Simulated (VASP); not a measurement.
# ThB6 (P1) in VASP: single point with r2SCAN

Aim: the single point of ThB6 with r2SCAN.

Program: VASP 6.6.1. These are calculated values, not measurements. Logs are shortened: lines on timing, memory, paths and dates and some standing lists are left out, and cuts for length are marked.

### 1 Starting point

The typed cell holds 7 atoms: a = 4.034 Å, b = 4.035 Å, c = 4.023 Å, α = 89.58°, β = 89.96°, γ = 90.54°.

The cell was built by a generator and needn't be a form met in nature.

### 2 Single point, r2SCAN, collinear spin, zero start

POSCAR reads:

```
ThB6
1.0
    4.0341060000     -0.0191090000      0.0015230000
   -0.0191090000      4.0345040000      0.0146120000
    0.0015230000      0.0146120000      4.0229770000
B Th
6 1
Direct
    0.2201060000      0.4988240000      0.4734520000
    0.4875600000      0.2187280000      0.4616800000
    0.8049170000      0.4896600000      0.4677990000
    0.4885790000      0.8499880000      0.5247030000
    0.5033490000      0.5207220000      0.2005110000
    0.5194810000      0.5165930000      0.8294720000
    0.0201330000      0.0025140000      0.0020620000
```

INCAR.step1 reads:

```
SYSTEM = ThB6
PREC = Accurate
ENCUT = 520
ISMEAR = -1
SIGMA = 0.1
LREAL = .FALSE.
LASPH = .TRUE.
NELM = 150
ISPIN = 2
MAGMOM = 0 0 0 0 0 0 0
LMAXMIX = 6
NBANDS = 28
GGA = PE
ALGO = Normal
EDIFF = 1E-4
LWAVE = .TRUE.
LCHARG = .FALSE.
```

INCAR.step2 reads:

```
SYSTEM = ThB6
PREC = Accurate
ENCUT = 520
EDIFF = 1E-6
ISMEAR = -1
SIGMA = 0.1
LREAL = .FALSE.
LASPH = .TRUE.
NELM = 150
ALGO = Normal
ISIF = 2
LWAVE = .FALSE.
LCHARG = .TRUE.
ISPIN = 2
MAGMOM = 0 0 0 0 0 0 0
LORBIT = 11
LMAXMIX = 6
METAGGA = R2SCAN
LMIXTAU = .TRUE.
LELF = .TRUE.
LVHAR = .TRUE.
NBANDS = 28
ISTART = 1
```

KPOINTS reads:

```
Automatic mesh
0
Gamma
  5 5 5
  0 0.5 0.5
```

Potentials or basis: VASP PAW PBE potentials, release 64 (B, Th).

Run with:

```sh
cat potpaw_PBE.64/B/POTCAR potpaw_PBE.64/Th/POTCAR > POTCAR
cp INCAR.step1 INCAR
mpirun -np 1 vasp_std > vasp.out
cp INCAR.step2 INCAR
mpirun -np 1 vasp_std > vasp.out
```

OUTCAR:

```text
SYSTEM = ThB6
   PREC = Accurate
   ENCUT = 520
   EDIFF = 1E-6
   ISMEAR = -1
   LREAL = .FALSE.
   LASPH = .TRUE.
   NELM = 150
   ISIF = 2
   ISPIN = 2
   LORBIT = 11
   METAGGA = R2SCAN
   ISTART = 1

 ion  position               nearest neighbor table
   1  0.220  0.499  0.473-   2 1.57   5 1.59   3 1.68   4 1.79   6 1.88   7 2.88   7 2.89
   2  0.488  0.219  0.462-   4 1.51   1 1.57   5 1.60   3 1.68   6 1.92   7 2.78   7 2.97
   3  0.805  0.490  0.468-   5 1.63   1 1.68   2 1.68   6 1.86   4 1.96   7 2.87   7 2.91
   4  0.489  0.850  0.525-   2 1.51   1 1.79   6 1.82   5 1.87   3 1.96   7 2.77   7 2.89   7 2.94

   5  0.503  0.521  0.201-   6 1.49   1 1.59   2 1.60   3 1.63   4 1.87   7 2.88   7 2.94   7 2.96

   6  0.519  0.517  0.829-   5 1.49   4 1.82   3 1.86   1 1.88   2 1.92   7 2.89   7 2.91   7 2.96
                             7 2.99
   7  0.020  0.003  0.002-   4 2.77   2 2.78   3 2.87   5 2.88   1 2.88   6 2.89   1 2.89   4 2.89
                             3 2.91   6 2.91   5 2.94   4 2.94   6 2.96   5 2.96   2 2.97   6 2.99

  LATTYP: Found a triclinic cell.
 ALAT       =     4.0345757138
 B/A-ratio  =     1.4070570768
 C/A-ratio  =     2.9999650843
 COS(alpha) =     0.0002958831
 COS(beta)  =     0.6683383227
 COS(gamma) =     0.7055640398

  Lattice vectors:

 A1 = (   0.0191090000,  -4.0345040000,  -0.0146120000)
 A2 = (   0.0206320000,  -4.0198920000,   4.0083650000)
 A3 = (  -3.9989340000,  -8.0791230000,  -8.0767010000)

Analysis of symmetry for initial positions (statically):
=====================================================================
 Subroutine PRICEL returns:
 Original cell was already a primitive cell.

 Routine SETGRP: Setting up the symmetry group for a
 triclinic supercell.

 Subroutine GETGRP returns: Found  1 space group operations
 (whereof  1 operations were pure point group operations)
 out of a pool of  2 trial point group operations.

The static configuration has the point symmetry C_1 .

Analysis of symmetry for dynamics (positions and initial velocities):
=====================================================================
 Subroutine PRICEL returns:
 Original cell was already a primitive cell.

 Routine SETGRP: Setting up the symmetry group for a
 triclinic supercell.

 Subroutine GETGRP returns: Found  1 space group operations
 (whereof  1 operations were pure point group operations)
 out of a pool of  2 trial point group operations.
[... 169 lines left out ...]
  ext. energy  EPLUGINS =         0.00000000
  ---------------------------------------------------
  free energy    TOTEN  =      -119.48110544 eV

  energy without entropy =     -119.42254221  energy(sigma->0) =     -119.45182382

 E-fermi :   9.2271     XC(G=0): -12.7583

 val. band max:        9.2250100100   @ k =   0.2000   0.1000   0.1000
 cond. band min:       9.2303327425   @ k =  -0.2000  -0.3000   0.1000
 fundamental gap:      0.0053227325
 Fermi energy:         9.2271433869

 spin component 1

 k-point     1 :      -0.0000    0.1000    0.1000
  band No.  band energies     occupation
      1     -31.9691      1.00000
      2      -9.8392      1.00000
      3      -9.6113      1.00000
      4      -9.5422      1.00000
      5      -7.8165      1.00000
      6      -1.2164      1.00000
[... 709 lines left out ...]
     26      13.2839      0.00000
     27      14.2570      0.00000

 [... further k-points ...]

 spin component 2

 k-point     1 :      -0.0000    0.1000    0.1000
  band No.  band energies     occupation
      1     -31.9691      1.00000
      2      -9.8392      1.00000
      3      -9.6113      1.00000
      4      -9.5422      1.00000
      5      -7.8165      1.00000
      6      -1.2164      1.00000
[... 709 lines left out ...]
     26      13.2839      0.00000
     27      14.2570      0.00000

 [... further k-points ...]

 [bands above 27 left out]

------------------------ aborting loop because EDIFF is reached ----------------------------------------

  FORCE on cell =-STRESS in cart. coord.  units (eV):
  Direction    XX          YY          ZZ          XY          YZ          ZX
  --------------------------------------------------------------------------------------
  -------------------------------------------------------------------------------------
  Total        7.0359143      7.6720777      8.5368743     -0.3867782     -2.8283634     -0.8730466
  in kB      172.1716506    187.7388243    208.9007447     -9.4646171    -69.2111894    -21.3638018
  external PRESSURE =     189.6037399 kB  Pullay stress =       0.0000000 kB

 VOLUME and BASIS-vectors are now :
 -----------------------------------------------------------------------------
  energy-cutoff  :      520.00
  volume of cell :       65.47
      direct lattice vectors                 reciprocal lattice vectors
     4.034106000 -0.019109000  0.001523000     0.247891997  0.001174469 -0.000098112
    -0.019109000  4.034504000  0.014612000     0.001174469  0.247870768 -0.000900745
     0.001523000  0.014612000  4.022977000    -0.000098112 -0.000900745  0.248575448

 POSITION                                       TOTAL-FORCE (eV/Angst)
 -----------------------------------------------------------------------------------
      0.87912      2.01522      1.91231        -4.214422      2.236288      2.428486
      1.96339      0.87989      1.86127         1.716406     -0.528248      2.114223
      3.23848      1.96699      1.89033         1.831062      1.604105      2.418874
      1.95554      3.42761      2.12403         0.825112     -5.093886     -0.416481
      2.02092      2.09417      0.81503         0.713884      0.968532     -0.291803
      2.08703      2.08639      3.34529        -0.209825      0.662003     -5.785812
      0.08117      0.00979      0.00836        -0.662216      0.151206     -0.467486
 -----------------------------------------------------------------------------------
    total drift:                                0.000197     -0.000256      0.000293

  FREE ENERGIE OF THE ION-ELECTRON SYSTEM (eV)
  ---------------------------------------------------
  free  energy   TOTEN  =      -119.4811054391 eV

  energy  without entropy=     -119.4225422084  energy(sigma->0) =     -119.45182382

 total charge

# of ion       s       p       d       f       tot
--------------------------------------------------
    1        0.737   1.488   0.000   0.000   2.224
    2        0.773   1.587   0.000   0.000   2.360
    3        0.718   1.381   0.000   0.000   2.099
    4        0.731   1.358   0.000   0.000   2.089
    5        0.777   1.620   0.000   0.000   2.396
    6        0.729   1.353   0.000   0.000   2.082
    7        2.076   5.784   0.871   0.606   9.337
--------------------------------------------------
tot          6.539  14.570   0.871   0.606  22.587

 magnetization (x)

# of ion       s       p       d       f       tot
--------------------------------------------------
    1        0.000   0.000   0.000   0.000   0.000
    2        0.000   0.000   0.000   0.000   0.000
    3        0.000   0.000   0.000   0.000   0.000
    4        0.000   0.000   0.000   0.000   0.000
    5       -0.000   0.000   0.000   0.000   0.000
    6        0.000   0.000   0.000   0.000   0.000
    7       -0.000   0.000   0.000  -0.000  -0.000
--------------------------------------------------
tot         -0.000   0.000   0.000  -0.000  -0.000
```

It took 5.7 min on 1 thread of Intel Xeon 6975P-C (Granite Rapids), shared host; peak memory 0.33 GiB.

What came out:

* Free energy: -119.4811 eV
* Pressure: 19.0 GPa
* Largest force: 5.827 eV/Å
* Band gap on the k mesh: none (metal or under the smearing width)
* Net moment: 0.00 μB per cell
* Valence electrons inside the program's atomic spheres: B 2.22, 2.36, 2.10, 2.09, 2.40, 2.08; Th 9.34

Forces in eV/Å, atoms in the order of the input:
```
B   -4.214  2.236  2.428
B    1.716 -0.528  2.114
B    1.831  1.604  2.419
B    0.825 -5.094 -0.416
B    0.714  0.969 -0.292
B   -0.210  0.662 -5.786
Th  -0.662  0.151 -0.467
```

Caveat: so large a pressure means that the cell lies far from this level's equilibrium, or that cutoff or potentials fall short; the potentials were made for another functional, which shifts forces and pressure; spin-orbit coupling is left out, which moves the levels of the heavy elements.
